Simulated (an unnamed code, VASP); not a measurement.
# Ti9Al44O84 (glassy 29TiO2-71Al2O3 (mol %)): VASP beside the unnamed code, part 2 of 2

One calculation is typed for both programs; each brings its own data sets. How far apart do they land? Of the first pair: The structure shown is the start of the unnamed-code relaxation below; VASP solves that cell, so the two are compared at the walk's first step.

VASP 6.6.1 and the unnamed code.

So far. Step 3 (VASP: single point, LDA, start cell, pair 1): The run ends at a pressure of 15.02 GPa, with forces up to 1.3 eV/Å.

## (6) VASP: single point, LDA, relaxed atoms in a fixed cell, pair 2

Level of this step: LDA, no spin polarisation; plane waves and PAW (Ti_sv, Al, O) (VASP).

The same cell, functional (in two slightly different forms) and mesh now go to VASP, with its own data sets.

INCAR reads:

```
SYSTEM = Ti9Al44O84
PREC = Accurate
ENCUT = 600
EDIFF = 1E-06
NELM = 120
ISMEAR = 0
SIGMA = 0.01
LREAL = Auto
ALGO = Normal
GGA = PW92
NBANDS = 467
LASPH = .TRUE.
LORBIT = 11
LWAVE = .FALSE.
LCHARG = .FALSE.
ISIF = 2
GGA_COMPAT = .FALSE.
EFERMI = MIDGAP
```

POSCAR reads:

```
Ti9Al44O84
1.0
   11.1260600000      0.1066500000      0.0820000000
    0.1066500000     10.9839900000     -0.0060000000
    0.0820000000     -0.0060000000     11.4441000000
Ti Al O
9 44 84
Direct
    0.4997300000      0.7867400000      0.4366500000
    0.3242200000      0.5097200000      0.8381700000
    0.1528200000      0.7600900000      0.4525000000
    0.7922600000      0.4211800000      0.5583500000
    0.2567200000      0.3473800000      0.0676400000
    0.8198500000      0.7244600000      0.5185500000
    0.3459800000      0.1105600000      0.1702700000
    0.4590000000      0.5111800000      0.3457000000
    0.0108400000      0.9449900000      0.2065000000
    0.4227700000      0.6110900000      0.0548600000
    0.9846900000      0.1759400000      0.6177800000
    0.8155500000      0.5819900000      0.2056300000
    0.9294500000      0.5261000000      0.7820100000
    0.7358700000      0.0605500000      0.1558300000
    0.7315300000      0.7352600000      0.7901600000
    0.1349600000      0.7394900000      0.9405600000
    0.6081900000      0.4770700000      0.1386300000
    0.7356000000      0.5051700000      0.9397900000
    0.2004300000      0.5717500000      0.2196500000
    0.7376500000      0.9612800000      0.9256600000
    0.6554100000      0.7521300000      0.0477900000
    0.6123700000      0.1317600000      0.6069100000
    0.5065400000      0.9639100000      0.0411600000
    0.6502100000      0.9918200000      0.4151500000
    0.4448800000      0.7806700000      0.8848800000
    0.3535700000      0.7612500000      0.6170900000
    0.2446500000      0.9201200000      0.8205600000
    0.5133300000      0.2990700000      0.4694100000
    0.9996600000      0.5217600000      0.0580500000
    0.1517100000      0.0453700000      0.3951400000
[... 101 atom lines left out ...]
    0.4141100000      0.6288600000      0.9012900000
    0.0001800000      0.6182000000      0.6906200000
    0.1457100000      0.3657300000      0.5035500000
    0.5767000000      0.7493500000      0.7839500000
    0.3196200000      0.0652700000      0.8514400000
    0.3664800000      0.2935000000      0.1710600000
```

KPOINTS reads:

```
Automatic mesh
0
Gamma
1 1 1
0 0 0
```

PAW data sets: Ti_sv, Al and O (LDA family, release 64).

Command:

```bash
export OMP_NUM_THREADS=3
mpirun -np 1 vasp_gam
```

Output:

```text
[banner, memory and clock lines left out]
running    1 mpi-ranks, on    1 nodes
[...]
Offloading initialized ...    1 GPUs detected
[...]
[... a notice as in an earlier step ...]

 LDA part: xc-table for (Slater(with rela. corr.)+PW92), standard interpolation
 POSCAR, INCAR and KPOINTS ok, starting setup
[...]
entering main loop
       N       E                     dE             d eps       ncg     rms          rms(c)
DAV:   1     0.992289448602E+04    0.99229E+04   -0.46332E+05   934   0.190E+03
DAV:   2     0.162477840340E+03   -0.97604E+04   -0.91314E+04  1070   0.494E+02
DAV:   3    -0.124867290414E+04   -0.14112E+04   -0.13852E+04  1041   0.197E+02
DAV:   4    -0.133760359969E+04   -0.88931E+02   -0.88537E+02  1300   0.502E+01
[...]
DAV:  18    -0.114456650206E+04    0.32076E-05   -0.20208E-05  1388   0.156E-02    0.922E-03
DAV:  19    -0.114456650097E+04    0.10957E-05   -0.12756E-05  1348   0.952E-03    0.592E-03
DAV:  20    -0.114456650038E+04    0.58079E-06   -0.20251E-06   708   0.365E-03
   1 F= -.11445665E+04 E0= -.11445665E+04  d E =0.000000E+00
```

OUTCAR, selected parts (step 6):

```text
  Total       63.4724059     73.1736794     72.6798860     -2.7726228     -4.7590355     -2.7894778
  in kB       72.7236871     83.8389484     83.2731831     -3.1767404     -5.4526782     -3.1960520
  external PRESSURE =      79.9452728 kB  Pullay stress =       0.0000000 kB

  FREE ENERGIE OF THE ION-ELECTRON SYSTEM (eV)
  ---------------------------------------------------
  free  energy   TOTEN  =     -1144.5665003850 eV

  energy  without entropy=    -1144.5665003850  energy(sigma->0) =    -1144.56650038

[... 1 part as in an earlier step ...]

[... 2 further parts left out ...]
[key lines of the parts left out:]
E-fermi :   5.6311
```

The run ends at a pressure of 7.99 GPa, with forces up to 0.23 eV/Å.

## (7) Differences

What differs besides the data sets and the points named for the pairs above, as far as they apply: the cutoff is 420 eV in the unnamed code and 600 eV in VASP (PREC = Accurate, projectors in real space). Total energies have different zeros and are not compared.

Both answers:

| quantity | unnamed code | VASP | difference |
| --- | --- | --- | --- |
| pressure (GPa) | 7.31 | 7.99 | -0.68 |
| gap on the k mesh (eV) | 2.693 | 2.666 | +0.027 |

Forces on 7 of the 137 atoms, those with the largest forces and the largest differences (eV/Å; atoms numbered as in POSCAR):

| atom | unnamed code x, y, z | VASP x, y, z |
| --- | --- | --- |
| Ti2 | -0.003, -0.005, -0.002 | -0.111, -0.048, -0.027 |
| Ti6 | -0.003, 0.010, -0.006 | 0.065, 0.216, -0.061 |
| O66 | -0.002, 0.000, -0.001 | 0.036, 0.050, 0.148 |
| O77 | 0.004, 0.004, 0.001 | -0.038, 0.078, -0.096 |
| O78 | 0.003, 0.003, -0.002 | -0.059, -0.154, 0.057 |
| O80 | -0.004, -0.011, 0.003 | -0.116, -0.178, 0.088 |
| O133 | 0.002, 0.000, 0.002 | -0.049, 0.083, -0.098 |

The forces differ by 40 meV/Å r.m.s., where the r.m.s. force is 0.004 eV/Å in the unnamed code and 0.041 eV/Å in VASP: the atoms lie near their places of rest in the unnamed code, so a percentage would say little (all taken over all components). A gap on the mesh is an upper bound, since the band edges may lie between its points.

## (8) What came out

```json
{
 "r.m.s. force difference (single point, LDA, start cell, pair 1)": "15 % of the r.m.s. force",
 "r.m.s. force difference (single point, LDA, relaxed atoms in a fixed cell, pair 2)": "40 meV/Å",
 "difference in pressure (single point, LDA, relaxed atoms in a fixed cell, pair 2)": "-0.68 GPa"
}
```

The r.m.s. force difference is 15 % of the r.m.s. force (single point, LDA, start cell, pair 1), beyond the 3 % picked in this series as the mark of a large difference. What causes the difference of the single point, LDA, start cell, pair 1 pair stays open here. What causes the difference of the single point, LDA, relaxed atoms in a fixed cell, pair 2 pair stays open here. Such differences can come from data sets, numerical settings and the points named under the comparisons, not from the functional's error against experiment.

[Lines on the potential files, build, host, timing and source positions are cut from VASP's logs without a mark.]

[Logs are printed without paths, hosts, clocks, repeated set-up lines and the standing remarks that a program may print on its own settings, such as how far it seeks lower states.]

[Hosts, paths, dates, database ids (printed as entryN), source tags and the programs' standing remarks are cut or masked in the printed files.]

[VASP runs that did not converge can be left out without a line of their own.]
